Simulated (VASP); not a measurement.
OSZICAR of a VASP run on Pd$_{16}$CO:

OSZICAR:
```
       N       E                     dE             d eps       ncg     rms          rms(c)
DAV:   1    -0.942529379351E+02   -0.94253E+02   -0.45890E-04  2052   0.147E-01    0.111E-01
DAV:   2    -0.942546575074E+02   -0.17196E-02   -0.83719E-03  2100   0.543E-01    0.429E-01
DAV:   3    -0.942544251570E+02    0.23235E-03   -0.15141E-02  2274   0.549E-01    0.449E-01
DAV:   4    -0.942527583865E+02    0.16668E-02   -0.59991E-03  2216   0.339E-01    0.531E-02
DAV:   5    -0.942527704687E+02   -0.12082E-04   -0.15655E-04  1930   0.689E-02    0.135E-02
DAV:   6    -0.942527723202E+02   -0.18516E-05   -0.20011E-05  2008   0.229E-02    0.120E-02
DAV:   7    -0.942527711110E+02    0.12092E-05   -0.54096E-06  1432   0.137E-02    0.431E-03
DAV:   8    -0.942527710769E+02    0.34075E-07   -0.90669E-07  1020   0.478E-03
   1 F= -.94252771E+02 E0= -.94239703E+02  d E =-.392029E-01
```

### Question
Which electronic solver shows in the log?

### Answer
It is blocked Davidson (ALGO = Normal, or the opening steps of other solvers). The INCAR had ALGO = Normal.

### Question
Can the final energy be trusted as converged?

### Answer
The calculation finished and met its thresholds. It stopped with EDIFF = 1E-6, NELM = 100 (PBE GGA, plane waves, VASP's PBE PAW potentials (set 64)). That holds for the electrons at this fixed geometry only: it is a single-point run, the atoms were not moved, and forces of up to 0.36 eV/Å remain, so the energy is not that of a relaxed structure.

The cell is a thin slab with vacuum, built from Pd (fcc): (100) face, CO adsorbed.
